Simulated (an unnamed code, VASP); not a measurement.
# Cross-check of TiPt (Pt-Ti-Ti-Pt stack, (100) layers) between VASP and the unnamed code

One calculation is typed for both programs; each brings its own data sets. How far apart do they land? The cell is taken from a series of runs on this material, whose earlier steps may have relaxed, scaled, displaced or heated it; both programs get it as it stands.

Method: plane waves, with VASP 6.6.1 beside it; PBEsol, in the unnamed code.

### Step 1. The starting structure

The cell holds 4 atoms: 2 Pt and 2 Ti. Cell: a = 2.923 Å, b = 2.923 Å, c = 36.200 Å, α = 90.0°, β = 90.0°, γ = 90.0°. It derives from TiPt. Vacuum lies along c.

### Step 2. VASP: zone-centre phonons, PBEsol

Second derivatives magnify differences that forces hide, and they need a tight electronic threshold.

Lines of VASP's logs that name or quote its potential files are left out.

The input, INCAR:

```
SYSTEM = TiPt
PREC = Accurate
ENCUT = 500
EDIFF = 1E-08
NELM = 120
ISMEAR = 1
SIGMA = 0.2
LREAL = .FALSE.
ALGO = Normal
GGA = PS
NBANDS = 28
LASPH = .TRUE.
LORBIT = 11
LWAVE = .FALSE.
LCHARG = .FALSE.
ISIF = 2
IBRION = 8
GGA_COMPAT = .FALSE.
NELMDL = -8
KPAR = 2
```

The input, POSCAR:

```
TiPt
1.0
    2.9231735769      0.0000000000      0.0000000000
    0.0000000000      2.9231735769      0.0000000000
    0.0000000000      0.0000000000     36.1997735946
Pt Ti
2 2
Direct
    0.0000000000      0.0000000000      0.1671498524
    0.5000000000      0.5000000000      0.3079882021
    0.5000000000      0.5000000000      0.2099897873
    0.0000000000      0.0000000000      0.2651482672
```

The input, KPOINTS:

```
Automatic mesh
0
Gamma
6 6 1
0 0 0
```

The projector-augmented-wave data sets are Pt and Ti_sv (PBE family, release 64).

On the command line:

```console
$ mpirun -np 2 vasp_std
```

Numbers of over 12 decimals in the logs are rounded to 6 here.

Log:

```text
[banner, memory and clock lines left out]
running    2 mpi-ranks, on    1 nodes
 distrk:  each k-point on    1 cores,    2 groups
 distr:  one band on    1 cores,    1 groups

 POSCAR found type information on POSCAR PtTi
 POSCAR found :  2 types and       4 ions
|                                                                             |
|               ----> ADVICE to this user running VASP <----                  |
|                                                                             |
|     You enforced a specific xc type in the INCAR file but a different       |
|     [... a line on the potential file left out ...]
|     I HOPE YOU KNOW WHAT YOU ARE DOING!                                     |
|                                                                             |

 LDA part: xc-table for (Slater+PW92), standard interpolation
 POSCAR, INCAR and KPOINTS ok, starting setup
 FFT: planning ... GRIDC
 FFT: planning ... GRID_SOFT
 FFT: planning ... GRID
 WAVECAR not read
 entering main loop
       N       E                     dE             d eps       ncg     rms          rms(c)
DAV:   1     0.396564669535E+03    0.39656E+03   -0.20563E+04   696   0.129E+03
DAV:   2     0.136552486834E+02   -0.38291E+03   -0.37230E+03   676   0.355E+02
DAV:   3    -0.310412031363E+02   -0.44696E+02   -0.43594E+02  1028   0.110E+02
DAV:   4    -0.353052784558E+02   -0.42641E+01   -0.42544E+01   796   0.303E+01
DAV:   5    -0.356861070683E+02   -0.38083E+00   -0.38074E+00   824   0.688E+00
DAV:   6    -0.356922255840E+02   -0.61185E-02   -0.61182E-02   772   0.114E+00
DAV:   7    -0.356924544976E+02   -0.22891E-03   -0.22891E-03   844   0.168E-01
DAV:   8    -0.356924573168E+02   -0.28192E-05   -0.28192E-05   788   0.225E-02    0.194E+01
DAV:   9    -0.322274411729E+02    0.34650E+01   -0.17826E+01   616   0.282E+01    0.809E+00
DAV:  10    -0.339414496258E+02   -0.17140E+01   -0.19791E+01   772   0.320E+01    0.125E+01
DAV:  11    -0.314929744838E+02    0.24485E+01   -0.12554E+01   768   0.263E+01    0.206E+00
DAV:  12    -0.314905961466E+02    0.23783E-02   -0.62708E-01   744   0.550E+00    0.104E+00
DAV:  13    -0.314855636903E+02    0.50325E-02   -0.69181E-02   720   0.158E+00    0.612E-01
DAV:  14    -0.314836348385E+02    0.19289E-02   -0.78838E-03   796   0.643E-01    0.308E-01
[...]
DAV:  24    -0.314832828829E+02   -0.10463E-04   -0.43492E-07   644   0.270E-03    0.310E-04
DAV:  25    -0.314832846391E+02   -0.17563E-05   -0.14671E-08   404   0.721E-04    0.141E-04
DAV:  26    -0.314832870292E+02   -0.23900E-05   -0.56174E-08   416   0.520E-04    0.113E-04
DAV:  27    -0.314832872831E+02   -0.25395E-06   -0.48774E-09   352   0.278E-04    0.800E-05
DAV:  28    -0.314832874902E+02   -0.20703E-06   -0.45227E-09   348   0.252E-04    0.243E-05
DAV:  29    -0.314832875458E+02   -0.55629E-07   -0.12823E-09   352   0.113E-04    0.149E-05
DAV:  30    -0.314832875741E+02   -0.28332E-07   -0.30879E-10   320   0.739E-05    0.151E-05
DAV:  31    -0.314832875828E+02   -0.87057E-08   -0.14421E-10   300   0.496E-05
   1 F= -.31483288E+02 E0= -.31485149E+02  d E =0.558519E-02
 Linear response reoptimize wavefunctions to high precision
DAV:   1    -0.314832875853E+02   -0.24938E-08   -0.32115E-11   336   0.510E-05
DAV:   2    -0.314832875852E+02    0.10914E-09    0.25372E-10   292   0.220E-05
DAV:   3    -0.314832875852E+02   -0.72760E-11    0.28929E-10   292   0.106E-05
 Linear response DOF=           4
 Linear response progress:
  Degree of freedom:   1/  4
       N       E                     dE             d eps       ncg     rms          rms(c)
RMM:   1    -0.239699694277E+00   -0.23970E+00   -0.21382E-01  1747   0.239E+00
RMM:   2    -0.240892896495E+00   -0.11932E-02   -0.20334E-02  1760   0.592E-01    0.112E-01
RMM:   3    -0.240738969389E+00    0.15393E-03   -0.10581E-03  1872   0.145E-01    0.683E-02
RMM:   4    -0.240684292511E+00    0.54677E-04   -0.79161E-04  1926   0.114E-01    0.171E-02
RMM:   5    -0.240692917202E+00   -0.86247E-05   -0.12497E-04  2054   0.390E-02    0.110E-02
RMM:   6    -0.240684968913E+00    0.79483E-05   -0.34660E-05  1975   0.225E-02    0.170E-02
RMM:   7    -0.240675075606E+00    0.98933E-05   -0.10531E-05  1899   0.142E-02    0.407E-03
RMM:   8    -0.240666579123E+00    0.84965E-05   -0.32206E-06  1931   0.832E-03    0.214E-03
RMM:   9    -0.240660940741E+00    0.56384E-05   -0.11243E-06  2015   0.474E-03    0.659E-04
RMM:  10    -0.240653877923E+00    0.70628E-05   -0.19285E-07  2226   0.247E-03    0.338E-04
RMM:  11    -0.240653242470E+00    0.63545E-06   -0.39205E-07  2162   0.131E-03    0.179E-04
RMM:  12    -0.240653038570E+00    0.20390E-06    0.11802E-07  2285   0.738E-04    0.119E-04
RMM:  13    -0.240652961700E+00    0.76869E-07   -0.17237E-07  2280   0.397E-04    0.749E-05
RMM:  14    -0.240652963009E+00   -0.13090E-08   -0.18269E-07  2289   0.228E-04    0.182E-05
RMM:  15    -0.240652983258E+00   -0.20249E-07    0.18490E-08  2374   0.127E-04    0.932E-06
RMM:  16    -0.240652990286E+00   -0.70275E-08   -0.59183E-08  2320   0.729E-05    0.324E-06
 first order change of Fermi-energy  -0.37499E-03
 force on displaced ion       1 direction 1 :  -4.056   0.000   0.002
 Linear response progress:
  Degree of freedom:   2/  4
       N       E                     dE             d eps       ncg     rms          rms(c)
[...]
RMM:   4    -0.310191449133E+00    0.10317E-02   -0.25533E-03   992   0.301E-01    0.148E-01
RMM:   5    -0.311279138658E+00   -0.10877E-02   -0.33969E-03  1104   0.220E-01    0.321E-01
RMM:   6    -0.310409075725E+00    0.87006E-03   -0.16277E-03  1079   0.172E-01    0.554E-02
RMM:   7    -0.310368872188E+00    0.40204E-04   -0.17314E-04  1074   0.773E-02    0.336E-02
RMM:   8    -0.310357248929E+00    0.11623E-04   -0.78836E-05  1312   0.337E-02    0.288E-02
RMM:   9    -0.310322923129E+00    0.34326E-04   -0.12777E-05  1210   0.174E-02    0.249E-02
RMM:  10    -0.310261885005E+00    0.61038E-04   -0.36185E-05  1262   0.267E-02    0.433E-03
RMM:  11    -0.310263452292E+00   -0.15673E-05    0.23142E-05  1197   0.958E-03    0.122E-03
RMM:  12    -0.310261650270E+00    0.18020E-05   -0.10792E-05  1376   0.451E-03    0.494E-04
RMM:  13    -0.310260506538E+00    0.11437E-05    0.44584E-06  1363   0.190E-03    0.348E-04
RMM:  14    -0.310260331487E+00    0.17505E-06    0.14097E-06  1365   0.101E-03    0.258E-04
[...]
RMM:  18    -0.310263751935E+00   -0.30813E-06    0.52924E-08  1251   0.186E-04    0.274E-05
RMM:  19    -0.310263810420E+00   -0.58485E-07    0.12858E-06  1379   0.105E-04    0.180E-05
RMM:  20    -0.310263795940E+00    0.14480E-07   -0.13663E-08  1346   0.675E-05    0.101E-05
RMM:  21    -0.310263769030E+00    0.26910E-07    0.12482E-07  1285   0.497E-05    0.108E-05
RMM:  22    -0.310263727230E+00    0.41800E-07   -0.86403E-08  1265   0.366E-05    0.511E-06
RMM:  23    -0.310263712665E+00    0.14565E-07   -0.87235E-08  1401   0.215E-05    0.358E-06
RMM:  24    -0.310263724764E+00   -0.12099E-07    0.61375E-08  1306   0.138E-05    0.180E-06
RMM:  25    -0.310263725837E+00   -0.10730E-08   -0.28325E-08  1364   0.864E-06    0.584E-07
 first order change of Fermi-energy  -0.11115E+00
 force on displaced ion       1 direction 3 :  -0.000   0.000  -6.788
 Linear response progress:
  Degree of freedom:   3/  4
       N       E                     dE             d eps       ncg     rms          rms(c)
RMM:   1    -0.599758420850E+00   -0.59976E+00    0.31405E+01   943   0.117E+02
RMM:   2    -0.568658988775E+00    0.31099E-01   -0.33699E-01  1579   0.355E+00    0.284E-01
RMM:   3    -0.566674033683E+00    0.19850E-02   -0.25134E-02  1842   0.905E-01    0.132E-01
RMM:   4    -0.567675315346E+00   -0.10013E-02   -0.12694E-02  2078   0.413E-01    0.294E-02
RMM:   5    -0.568377440647E+00   -0.70213E-03   -0.18492E-03  2052   0.159E-01    0.692E-02
RMM:   6    -0.568715072158E+00   -0.33763E-03   -0.55451E-04  1950   0.874E-02    0.138E-02
RMM:   7    -0.569316244280E+00   -0.60117E-03   -0.16197E-04  2164   0.453E-02    0.503E-03
RMM:   8    -0.569384619935E+00   -0.68376E-04   -0.45054E-05  2063   0.237E-02    0.360E-03
RMM:   9    -0.569471027951E+00   -0.86408E-04   -0.14562E-05  2114   0.131E-02    0.106E-03
RMM:  10    -0.569490479828E+00   -0.19452E-04   -0.85110E-06  2319   0.718E-03    0.446E-04
RMM:  11    -0.569490674229E+00   -0.19440E-06   -0.78488E-06  2210   0.407E-03    0.387E-04
RMM:  12    -0.569490355348E+00    0.31888E-06   -0.26715E-06  2195   0.276E-03    0.185E-04
RMM:  13    -0.569491327871E+00   -0.97252E-06    0.12905E-06  2326   0.191E-03    0.103E-04
RMM:  14    -0.569492592344E+00   -0.12645E-05    0.30287E-06  2239   0.143E-03    0.364E-05
[...]
RMM:  19    -0.569492734312E+00   -0.37759E-07    0.29216E-06  2381   0.634E-04    0.224E-05
RMM:  20    -0.569492836248E+00   -0.10194E-06    0.26803E-06  2223   0.572E-04    0.263E-05
RMM:  21    -0.569492870558E+00   -0.34310E-07    0.28344E-06  2314   0.524E-04    0.311E-05
RMM:  22    -0.569492918039E+00   -0.47481E-07    0.27966E-06  2030   0.485E-04    0.338E-05
RMM:  23    -0.569492951998E+00   -0.33959E-07    0.27359E-06  2144   0.448E-04    0.375E-05
RMM:  24    -0.569493004998E+00   -0.53001E-07    0.26421E-06  1883   0.418E-04    0.397E-05
RMM:  25    -0.569493047424E+00   -0.42426E-07    0.25719E-06  1917   0.390E-04    0.418E-05
RMM:  26    -0.569493063511E+00   -0.16087E-07    0.25177E-06  1778   0.362E-04    0.446E-05
 first order change of Fermi-energy  -0.71569E-03
 force on displaced ion       3 direction 1 :  -7.569   0.000  -0.002
 Linear response progress:
  Degree of freedom:   4/  4
       N       E                     dE             d eps       ncg     rms          rms(c)
RMM:   1    -0.800449343768E+00   -0.80045E+00    0.31835E+01   599   0.116E+02
RMM:   2    -0.765876665873E+00    0.34573E-01   -0.31439E-01  1022   0.354E+00    0.361E-01
RMM:   3    -0.767113826629E+00   -0.12372E-02   -0.27982E-02  1056   0.109E+00    0.482E-01
RMM:   4    -0.766359755043E+00    0.75407E-03   -0.16409E-02  1085   0.682E-01    0.414E-01
RMM:   5    -0.765771352219E+00    0.58840E-03   -0.52855E-03  1142   0.390E-01    0.188E-01
RMM:   6    -0.765377956163E+00    0.39340E-03   -0.22117E-03  1112   0.275E-01    0.318E-02
RMM:   7    -0.765911772608E+00   -0.53382E-03   -0.84580E-04  1319   0.118E-01    0.264E-02
RMM:   8    -0.766088236223E+00   -0.17646E-03   -0.24932E-04  1196   0.689E-02    0.179E-02
RMM:   9    -0.766295423068E+00   -0.20719E-03   -0.10264E-04  1266   0.406E-02    0.112E-02
RMM:  10    -0.766415157783E+00   -0.11973E-03   -0.42086E-05  1257   0.244E-02    0.682E-03
RMM:  11    -0.766466941418E+00   -0.51784E-04    0.27309E-05  1340   0.147E-02    0.117E-03
RMM:  12    -0.766480856447E+00   -0.13915E-04   -0.12778E-05  1353   0.903E-03    0.572E-04
RMM:  13    -0.766486653065E+00   -0.57966E-05    0.20015E-05  1381   0.619E-03    0.299E-04
RMM:  14    -0.766490155494E+00   -0.35024E-05    0.11294E-06  1343   0.448E-03    0.174E-04
[...]
RMM:  23    -0.766494524987E+00   -0.14141E-06   -0.19605E-05  1232   0.109E-03    0.183E-04
RMM:  24    -0.766494614130E+00   -0.89143E-07   -0.18125E-05  1418   0.946E-04    0.228E-04
RMM:  25    -0.766494758623E+00   -0.14449E-06   -0.16266E-05  1202   0.851E-04    0.254E-04
RMM:  26    -0.766494821848E+00   -0.63225E-07   -0.14663E-05  1336   0.759E-04    0.283E-04
RMM:  27    -0.766494876690E+00   -0.54842E-07   -0.13167E-05  1221   0.685E-04    0.306E-04
RMM:  28    -0.766494947483E+00   -0.70793E-07   -0.11686E-05  1266   0.621E-04    0.325E-04
RMM:  29    -0.766494965348E+00   -0.17865E-07   -0.10705E-05  1232   0.560E-04    0.344E-04
RMM:  30    -0.766494999747E+00   -0.34399E-07   -0.94302E-06  1347   0.501E-04    0.364E-04
 first order change of Fermi-energy  -0.43917E+00
 force on displaced ion       3 direction 3 :   0.000   0.000 -10.397
 Linear response finished
```

(Continued in part 2 of 3.)

[Lines on the potential files, build, host, timing and source positions are cut from VASP's logs without a mark.]

[Logs are printed without paths, hosts, clocks, repeated set-up lines and the standing remarks that a program may print on its own settings, such as how far it seeks lower states.]

[Hosts, paths, dates, database ids (printed as entryN), source tags and the programs' standing remarks are cut or masked in the printed files.]

[VASP runs that did not converge can be left out without a line of their own.]
